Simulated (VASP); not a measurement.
All values below come from PBEsol GGA, VASP's PBE PAW potentials (set 64) (plane waves; VASP 6.6.1).

A VASP calculation is set up with these files.

**INCAR**
```
SYSTEM = ZnF2
PREC = Accurate
ENCUT = 520
EDIFF = 1E-7
NELM = 100
ALGO = Normal
LREAL = .FALSE.
LASPH = .TRUE.
ISMEAR = 0
SIGMA = 0.05
GGA = PS
LMAXMIX = 4
LWAVE = .FALSE.
LCHARG = .FALSE.
LORBIT = 11
ICHARG = 11
```

### KPOINTS
```
k-points along high-symmetry lines
10
Line-mode
Reciprocal
  0.000000   0.000000   0.000000 ! GAMMA
  0.000000   0.500000   0.000000 ! X

  0.000000   0.500000   0.000000 ! X
  0.500000   0.500000   0.000000 ! M

  0.500000   0.500000   0.000000 ! M
  0.000000   0.000000   0.000000 ! GAMMA

  0.000000   0.000000   0.000000 ! GAMMA
  0.000000   0.000000   0.500000 ! Z

  0.000000   0.000000   0.500000 ! Z
  0.000000   0.500000   0.500000 ! R

  0.000000   0.500000   0.500000 ! R
  0.500000   0.500000   0.500000 ! A

  0.500000   0.500000   0.500000 ! A
  0.000000   0.000000   0.500000 ! Z

  0.000000   0.500000   0.000000 ! X
  0.000000   0.500000   0.500000 ! R

  0.500000   0.500000   0.000000 ! M
  0.500000   0.500000   0.500000 ! A
```

### POSCAR
```
ZnF2
4.7200630
  1.0000000698   0.0000000000   0.0000000000
  0.0000000000   1.0000000698   0.0000000000
  0.0000000000   0.0000000000   0.6652650130
Zn F
2 4
Cart
  0.0000000000   0.0000000000   0.6652650130
  0.5000000349   0.5000000349   0.3326325065
  0.3035869838   0.3035869838   0.0000000000
  0.8035870187   0.1964130511   0.3326325065
  0.1964130511   0.8035870187   0.3326325065
  0.6964130860   0.6964130860   0.6652650130
```

POTCAR, in this order: Zn F (PBE.64 set). Program: vasp_std. Read from the step before: CHGCAR.

Output

### OSZICAR
```
       N       E                     dE             d eps       ncg     rms          rms(c)
DAV:   1     0.584778802532E+03    0.58478E+03   -0.27617E+04  5634   0.231E+03
DAV:   2     0.410668293585E+02   -0.54371E+03   -0.52232E+03  6209   0.543E+02
DAV:   3    -0.231583556152E+02   -0.64225E+02   -0.63600E+02  6546   0.189E+02
DAV:   4    -0.245694842002E+02   -0.14111E+01   -0.14099E+01  6245   0.313E+01
DAV:   5    -0.245824666489E+02   -0.12982E-01   -0.12980E-01  6525   0.277E+00
DAV:   6    -0.245826731060E+02   -0.20646E-03   -0.20645E-03  6336   0.311E-01
DAV:   7    -0.245826777154E+02   -0.46095E-05   -0.46093E-05  6483   0.401E-02
DAV:   8    -0.245826778424E+02   -0.12697E-06   -0.12692E-06  6051   0.595E-03
DAV:   9    -0.245826778461E+02   -0.37435E-08   -0.38083E-08  4624   0.945E-04
   1 F= -.24582678E+02 E0= -.24582678E+02  d E =-.410051E-15
```

File OUTCAR:
```
 val. band max:       -1.3394041181   @ k =   0.0000   0.0000   0.0000

 cond. band min:       2.0070122341   @ k =   0.0000   0.0000   0.0000



 k-point     1 :       0.0000    0.0000    0.0000
  band No.  band energies     occupation
      1     -23.0604      2.00000
      2     -22.2773      2.00000
      3     -22.2773      2.00000
      4     -22.2458      2.00000
      5      -7.5843      2.00000
      6      -6.6743      2.00000
      7      -5.8954      2.00000
      8      -5.8954      2.00000
      9      -5.8305      2.00000
     10      -4.7066      2.00000
     11      -4.7066      2.00000
     12      -4.5650      2.00000
     13      -4.3991      2.00000
     14      -4.3270      2.00000
     15      -4.2851      2.00000
     16      -4.2851      2.00000
     17      -4.2339      2.00000
     18      -3.8323      2.00000
     19      -3.3721      2.00000
     20      -2.9395      2.00000
     21      -2.8368      2.00000
     22      -2.8368      2.00000
     23      -2.4767      2.00000
     24      -1.6608      2.00000
     25      -1.6608      2.00000
     26      -1.3394      2.00000
     27       2.0070      0.00000
     28       7.8560      0.00000
     29       8.1199      0.00000
     30       8.1199      0.00000
     31      11.9781      0.00000

 k-point     2 :       0.0000    0.0556    0.0000
  band No.  band energies     occupation
      1     -23.0557      2.00000
      2     -22.2965      2.00000
      3     -22.2765      2.00000
      4     -22.2332      2.00000
      5      -7.5691      2.00000
      6      -6.6695      2.00000
      7      -5.8947      2.00000
      8      -5.8941      2.00000
      9      -5.8217      2.00000
     10      -4.7544      2.00000
     11      -4.7530      2.00000
     12      -4.5837      2.00000
     13      -4.3798      2.00000
     14      -4.3205      2.00000
     15      -4.2946      2.00000
     16      -4.2575      2.00000
     17      -4.2020      2.00000
     18      -3.8222      2.00000
...
```

The density is held fixed in this step, so its total energy and stress have no physical meaning.

The compound is ZnF2 in the rutile structure. It was relaxed first.
